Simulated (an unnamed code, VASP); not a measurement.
# Cross-check of Al38P12O87 (glassy 76Al2O3-24P2O5 (mol %)) between VASP and the unnamed code, part 2 of 2

Aim: how closely do two programs agree when they are given the same cell, functional and k mesh? Of the first pair: The structure shown is the start of the unnamed-code relaxation below; VASP solves that cell, so the two are compared at the walk's first step.

VASP 6.6.1 and the unnamed code.

So far. Step 3 (VASP: single point, PBE, start cell, pair 1): The run ends at a pressure of -5.09 GPa, with forces up to 0.67 eV/Å.

### 6. VASP: single point, PBE, relaxed atoms in a fixed cell, pair 2

Level of this step: PBE; plane waves and PAW (Al, P, O) (VASP).

The same cell, functional and mesh now go to VASP, with its own data sets.

Contents of INCAR:

```
SYSTEM = Al38P12O87
PREC = Accurate
ENCUT = 600
EDIFF = 1E-06
NELM = 120
ISMEAR = 0
SIGMA = 0.01
LREAL = Auto
ALGO = Normal
GGA = PE
NBANDS = 448
LORBIT = 11
LWAVE = .FALSE.
LCHARG = .FALSE.
ISIF = 2
LASPH = .TRUE.
GGA_COMPAT = .FALSE.
EFERMI = MIDGAP
NCORE = 4
```

Contents of POSCAR:

```
Al38P12O87
1.0
   12.0679000000      0.2325400000     -0.2194500000
    0.2325400000     11.8488400000      0.0799300000
   -0.2194500000      0.0799300000     12.0227400000
Al P O
38 12 87
Direct
    0.7134000000      0.1443100000      0.4093900000
    0.9033400000      0.0373900000      0.5976700000
    0.0942400000      0.4094400000      0.3260800000
    0.6023900000      0.3323400000      0.5565400000
    0.8166400000      0.4948600000      0.5820800000
    0.1139600000      0.0586800000      0.1660400000
    0.1405600000      0.0082400000      0.7346400000
    0.1135900000      0.2196900000      0.5193100000
    0.9120300000      0.4402000000      0.0153300000
    0.5570800000      0.9925900000      0.9278100000
    0.2763900000      0.8608000000      0.2601200000
    0.5032900000      0.2203000000      0.3246100000
    0.8809400000      0.6882200000      0.1542800000
    0.0167100000      0.8550500000      0.0277100000
    0.3321000000      0.0817300000      0.5989700000
    0.5223000000      0.4450000000      0.7884400000
    0.3153200000      0.1090300000      0.3342100000
    0.6967000000      0.8745900000      0.3881700000
    0.3644500000      0.2104200000      0.9419800000
    0.1351400000      0.2575300000      0.8581800000
    0.3352800000      0.7297000000      0.6108600000
    0.8948700000      0.6636100000      0.8861600000
    0.2035400000      0.0048600000      0.9470200000
    0.1454400000      0.3151700000      0.0913800000
    0.4891000000      0.1989200000      0.7526300000
    0.7497100000      0.8800700000      0.7569800000
    0.8170500000      0.0211500000      0.9666100000
    0.0021100000      0.8593300000      0.8048700000
    0.8678500000      0.2710800000      0.6071800000
    0.0944800000      0.5820000000      0.9629800000
[... 101 atom lines left out ...]
    0.7011500000      0.9645800000      0.8847900000
    0.4999200000      0.1278200000      0.8823200000
    0.9332700000      0.8193100000      0.1330500000
    0.0865200000      0.5690100000      0.6205300000
    0.2077200000      0.5753100000      0.8697500000
    0.8381300000      0.3762900000      0.9021100000
```

Contents of KPOINTS:

```
Automatic mesh
0
Gamma
1 1 1
0 0 0
```

PAW data sets: Al, P and O (PBE family, release 64).

On the command line:

```console
mpirun -np 16 vasp_gam
```

The log of the run:

```text
[... set-up lines as in an earlier step ...]
 entering main loop
       N       E                     dE             d eps       ncg     rms          rms(c)
DAV:   1     0.675184924106E+04    0.67518E+04   -0.44087E+05   904   0.171E+03
DAV:   2    -0.527714052760E+03   -0.72796E+04   -0.70314E+04  1120   0.385E+02
DAV:   3    -0.113934690303E+04   -0.61163E+03   -0.60711E+03  1048   0.118E+02
DAV:   4    -0.115213129807E+04   -0.12784E+02   -0.12723E+02  1072   0.183E+01
[...]
DAV:  17    -0.100640632319E+04    0.33979E-04   -0.27931E-04  1072   0.447E-02    0.229E-02
DAV:  18    -0.100640632063E+04    0.25627E-05   -0.71612E-05  1056   0.181E-02    0.136E-02
DAV:  19    -0.100640632047E+04    0.15739E-06   -0.79572E-06  1072   0.512E-03
   1 F= -.10064063E+04 E0= -.10064063E+04  d E =0.000000E+00
```

Parts of OUTCAR (step 6):

```text
  Total      -22.5944908    -26.7487737     -4.9891432      0.8914213     -2.1197605      3.7255305
  in kB      -21.0732830    -24.9478727     -4.6532417      0.8314050     -1.9770444      3.4747037
  external PRESSURE =     -16.8914658 kB  Pullay stress =       0.0000000 kB

 POSITION                                       TOTAL-FORCE (eV/Angst)
[...]
0.58500      9.12528      8.35974         0.022286     -0.052977     -0.089126
     10.37172      4.39153      1.27290         0.018005      0.011641      0.099927
      7.17704      5.39344      0.99435        -0.025776     -0.085704     -0.028470
      3.92780      5.67167      4.99216         0.058966      0.002772      0.064116
      9.23594      7.43133      7.78095        -0.053762     -0.002759      0.068552
      1.31043      4.18905      5.47401        -0.001885     -0.002118      0.003230
      7.07195      2.78801      5.40729        -0.011239      0.011014     -0.002108
     11.86384      3.19294     10.19682        -0.105434      0.021353     -0.007617
     11.15701      5.14939      7.58448         0.002520     -0.012071     -0.004527
      5.08882     10.16304      6.79591         0.008964      0.032056     -0.097574
      9.70003      2.05340      6.12008         0.004314     -0.000312     -0.002472
      2.60464      3.49502     11.66765         0.002310     -0.006822      0.020594
      9.19634      0.23277      4.09756        -0.011608      0.010277     -0.005029
      7.89316      9.30684      8.78454         0.040385     -0.073788      0.014851
[...]
-----------------------------------------------------------------------------------
    total drift:                                0.010656      0.001924     -0.001793

  FREE ENERGIE OF THE ION-ELECTRON SYSTEM (eV)
  ---------------------------------------------------
  free  energy   TOTEN  =     -1006.4063204742 eV

  energy  without entropy=    -1006.4063204742  energy(sigma->0) =    -1006.40632047

[... 1 part as in an earlier step ...]

[... 2 further parts left out ...]
[key lines of the parts left out:]
E-fermi :   4.2963
```

The run ends at a pressure of -1.69 GPa, with forces up to 0.14 eV/Å.

### 7. Differences

What differs besides the data sets and the points named for the pairs above, as far as they apply: the cutoff is 420 eV in the unnamed code and 600 eV in VASP (PREC = Accurate, projectors in real space). Total energies have different zeros and are not compared.

Compared:

```csv
quantity,unnamed code,VASP,difference
pressure (GPa),-1.10,-1.69,+0.59
gap on the k mesh (eV),3.498,3.475,+0.023
```

Forces on 8 of the 137 atoms, those with the largest forces and the largest differences (eV/Å; atoms numbered as in POSCAR):

| atom | unnamed code x, y, z | VASP x, y, z |
| --- | --- | --- |
| P39 | 0.018, 0.002, -0.019 | 0.006, 0.113, -0.019 |
| O60 | 0.005, 0.014, -0.009 | 0.060, 0.080, -0.093 |
| O67 | 0.006, 0.000, -0.001 | -0.025, -0.114, -0.003 |
| O96 | 0.008, -0.012, 0.008 | 0.084, -0.004, 0.093 |
| O108 | 0.000, -0.011, 0.007 | -0.029, -0.114, -0.048 |
| O124 | 0.001, -0.003, 0.007 | -0.091, 0.065, -0.009 |
| O130 | 0.000, 0.000, 0.007 | -0.046, -0.016, 0.113 |
| O131 | -0.009, -0.006, -0.004 | 0.094, 0.047, 0.017 |

The forces differ by 35 meV/Å r.m.s., where the r.m.s. force is 0.009 eV/Å in the unnamed code and 0.035 eV/Å in VASP: the atoms lie near their places of rest in the unnamed code, so a percentage would say little (all taken over all components). A gap on the mesh is an upper bound, since the band edges may lie between its points.

### 8. Outcome

| Quantity | Value |
| --- | --- |
| r.m.s. force difference (single point, PBE, start cell, pair 1) | 27 meV/Å |
| r.m.s. force difference (single point, PBE, relaxed atoms in a fixed cell, pair 2) | 35 meV/Å |
| difference in pressure (single point, PBE, relaxed atoms in a fixed cell, pair 2) | 0.59 GPa |

What this shows: The r.m.s. force difference is 35 meV/Å (single point, PBE, relaxed atoms in a fixed cell, pair 2), beyond the 12 meV/Å picked in this series as the mark of a large difference. What causes the difference of the single point, PBE, start cell, pair 1 pair stays open here. What causes the difference of the single point, PBE, relaxed atoms in a fixed cell, pair 2 pair stays open here. How closely two codes agree says nothing of how well the functional describes the real material.

[Lines on the potential files, build, host, timing and source positions are cut from VASP's logs without a mark.]

[Logs are printed without paths, hosts, clocks, repeated set-up lines and the standing remarks that a program may print on its own settings, such as how far it seeks lower states.]

[Hosts, paths, dates, database ids (printed as entryN), source tags and the programs' standing remarks are cut or masked in the printed files.]

[VASP runs that did not converge can be left out without a line of their own.]
